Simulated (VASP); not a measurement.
Method: LDA (Ceperley-Alder, Perdew-Zunger), VASP's LDA PAW potentials (set 64) (plane waves; VASP).

A VASP calculation is set up with these files.

**INCAR**
```
! general
SYSTEM = SiC
PREC   = Accurate
ENCUT  = 560
LREAL  = F
LASPH  = T

! electronic loop
EDIFF  = 1E-09
NELM   = 100
ALGO   = Normal

! smearing
ISMEAR = 0
SIGMA  = 0.01

! ions
ISIF   = 2

! output
LWAVE  = F
LCHARG = F
```

**KPOINTS**
```
kpoints
0
G
  11 11 5
0 0 0
```

POSCAR:
```
SiC
1.0
  3.0756900000   0.0000000000   0.0000000000
 -1.5378450000   2.6636260000   0.0000000000
  0.0000000000   0.0000000000  10.0706500000
Si C
4 4
Cart
  1.5378465378   0.8878744455   9.4446583960
 -0.0000015378   1.7757515545   4.4093333960
  0.0000000000   0.0000000000   6.9274994285
  0.0000000000   0.0000000000   1.8921744285
  1.5378465378   0.8878744455   7.5509733700
 -0.0000015378   1.7757515545   2.5156483700
  0.0000000000   0.0000000000   5.0399574990
  0.0000000000   0.0000000000   0.0046324990
```

POTCAR, in this order: Si C (LDA.64 set). Program: vasp_std.

The run wrote:

### OSZICAR
```
       N       E                     dE             d eps       ncg     rms          rms(c)
DAV:   1     0.893510111955E+02    0.89351E+02   -0.15544E+04  2016   0.146E+03
DAV:   2    -0.669478739771E+02   -0.15630E+03   -0.14758E+03  2854   0.223E+02
DAV:   3    -0.746136683370E+02   -0.76658E+01   -0.76238E+01  2504   0.518E+01
DAV:   4    -0.747422162213E+02   -0.12855E+00   -0.12835E+00  2511   0.769E+00
DAV:   5    -0.747451192371E+02   -0.29030E-02   -0.29023E-02  2446   0.113E+00    0.182E+01
DAV:   6    -0.669219713822E+02    0.78231E+01   -0.27093E+01  2331   0.249E+01    0.820E+00
DAV:   7    -0.666488828735E+02    0.27309E+00   -0.18075E+00  2768   0.702E+00    0.334E+00
DAV:   8    -0.665785329636E+02    0.70350E-01   -0.11474E-01  2351   0.189E+00    0.975E-01
DAV:   9    -0.665703186167E+02    0.82143E-02   -0.14096E-02  2481   0.699E-01    0.163E-01
DAV:  10    -0.665703974619E+02   -0.78845E-04   -0.81523E-04  2436   0.175E-01    0.813E-02
DAV:  11    -0.665704034540E+02   -0.59921E-05   -0.35187E-05  2474   0.445E-02    0.204E-02
DAV:  12    -0.665703995568E+02    0.38971E-05   -0.69754E-06  2527   0.137E-02    0.911E-03
DAV:  13    -0.665703994116E+02    0.14524E-06   -0.15375E-06  2456   0.575E-03    0.228E-03
DAV:  14    -0.665703994264E+02   -0.14779E-07   -0.71096E-08  2441   0.160E-03    0.492E-04
DAV:  15    -0.665703994321E+02   -0.57321E-08   -0.17138E-09  1727   0.324E-04    0.279E-04
DAV:  16    -0.665703994344E+02   -0.23024E-08   -0.34764E-10  1593   0.128E-04    0.332E-05
DAV:  17    -0.665703994344E+02    0.00000E+00   -0.96619E-11  1558   0.689E-05
   1 F= -.66570399E+02 E0= -.66570399E+02  d E =-.180439E-22
```

### OUTCAR
```
------------------------ aborting loop because EDIFF is reached ----------------------------------------
  FORCE on cell =-STRESS in cart. coord.  units (eV):
  Direction    XX          YY          ZZ          XY          YZ          ZX
  --------------------------------------------------------------------------------------
  Total       -1.7874366     -1.7874370     -1.8087328      0.0000000      0.0000000      0.0000000
  in kB      -34.7110637    -34.7110722    -35.1246238      0.0000000      0.0000000      0.0000000
  external PRESSURE =     -34.8489199 kB  Pullay stress =       0.0000000 kB
  volume of cell :       82.50
      direct lattice vectors                 reciprocal lattice vectors
     3.075690000  0.000000000  0.000000000     0.325130296  0.187714041  0.000000000
    -1.537845000  2.663626000  0.000000000     0.000000000  0.375428082  0.000000000
     0.000000000  0.000000000 10.070650000     0.000000000  0.000000000  0.099298456
  FREE ENERGIE OF THE ION-ELECTRON SYSTEM (eV)
  ---------------------------------------------------
  free  energy   TOTEN  =       -66.5703994344 eV

  energy  without entropy=      -66.5703994344  energy(sigma->0) =      -66.57039943
```
(Selected blocks of OUTCAR.)

### OUTCAR
```
 val. band max:        8.1643859309   @ k =   0.0000   0.0000   0.0000

 cond. band min:      10.4071327711   @ k =   0.4545  -0.0000   0.0000


 Fermi energy:         8.2287822227

 k-point     1 :       0.0000    0.0000    0.0000
  band No.  band energies     occupation
      1      -7.2526      2.00000
      2      -6.0666      2.00000
      3      -6.0319      2.00000
      4      -3.6245      2.00000
      5      -0.4834      2.00000
      6       3.7993      2.00000
      7       3.8371      2.00000
      8       6.9770      2.00000
      9       6.9770      2.00000
     10       7.4385      2.00000
     11       7.4385      2.00000
     12       7.5793      2.00000
     13       7.5793      2.00000
     14       8.1100      2.00000
     15       8.1644      2.00000
     16       8.1644      2.00000
     17      13.2390      0.00000
     18      13.8111      0.00000
     19      14.4431      0.00000
     20      14.5271      0.00000
     21      15.0567      0.00000

 k-point     2 :       0.0909    0.0000    0.0000
  band No.  band energies     occupation
      1      -7.1083      2.00000
      2      -5.9269      2.00000
      3      -5.8915      2.00000
      4      -3.5018      2.00000
      5      -0.3509      2.00000
      6       3.8459      2.00000
      7       3.8865      2.00000
      8       6.1830      2.00000
      9       6.7049      2.00000
     10       6.8022      2.00000
     11       6.9477      2.00000
     12       7.2760      2.00000
     13       7.3747      2.00000
     14       7.6410      2.00000
     15       8.0135      2.00000
     16       8.1025      2.00000
     17      13.5621      0.00000
     18      14.1087      0.00000
     19      14.2538      0.00000
     20      14.7075      0.00000
     21      14.9698      0.00000

 k-point     3 :       0.1818   -0.0000    0.0000
  band No.  band energies     occupation
      1      -6.6794      2.00000
      2      -5.5133      2.00000
      3      -5.4756      2.00000
...
```

The structure comes from a computed database's SiC entry; how it stands against other phases isn't given here. The cell was not relaxed at this level. This is the 4H polytype, whose conduction band minimum lies at M (0.5, 0, 0). The odd 11×11×5 mesh misses that point, so the printed minimum at (0.4545, 0, 0) is only the lowest on the mesh, and the gap read from it is slightly too large. The run is one of a series of settings (EDIFF = 1E-09, ENCUT = 560, KPOINTS 11×11×5 Γ-centred mesh against the base run), some of them coarse on purpose.
